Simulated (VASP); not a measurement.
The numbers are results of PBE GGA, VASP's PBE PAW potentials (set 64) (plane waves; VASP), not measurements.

Input for VASP

INCAR:
```
SYSTEM = AlN
PREC = Accurate; ENCUT = 600; LREAL = .FALSE.
LASPH = .TRUE.
EDIFF = 1E-7; NELM = 100; ALGO = Normal
ISMEAR = 0; SIGMA = 0.05
GGA = PE
ISIF = 2
LWAVE = .FALSE.; LCHARG = .FALSE.
```

File KPOINTS:
```
Automatic mesh
0
Gamma
8 8 4
0 0 0
```

File POSCAR:
```
AlN
1.0
  1.6193068997  -2.7421181946   0.0000000000
  1.5108742443   2.6795145718   0.0000000000
  0.0000000000   0.0000000000   5.0117302543
Al N
2 2
Cart
  1.5831627174  -0.9349090797   2.5061118125
  1.5470184266   0.8723054569   0.0002466854
  1.5831627174  -0.9349090797   4.4200993989
  1.5470184266   0.8723054569   1.9142342718
```

POTCAR, in this order: Al N (PBE.64 set). Program: vasp_std.

Problem. What will the output report for the number of irreducible k-points (NKPTS), number of bands (NBANDS), largest plane-wave count, number of space-group operations, FFT grid (NGX, NGY, NGZ)?

Solution. 
```
Quantity                                      Result
--------------------------------------  ------------
number of irreducible k-points (NKPTS)           102
number of bands (NBANDS)                          12
largest plane-wave count                        1438
number of space-group operations                   2
FFT grid (NGX, NGY, NGZ)                28 × 28 × 40
```

The compound is AlN in the wurtzite structure. This cell was strained or had an atom moved on purpose.
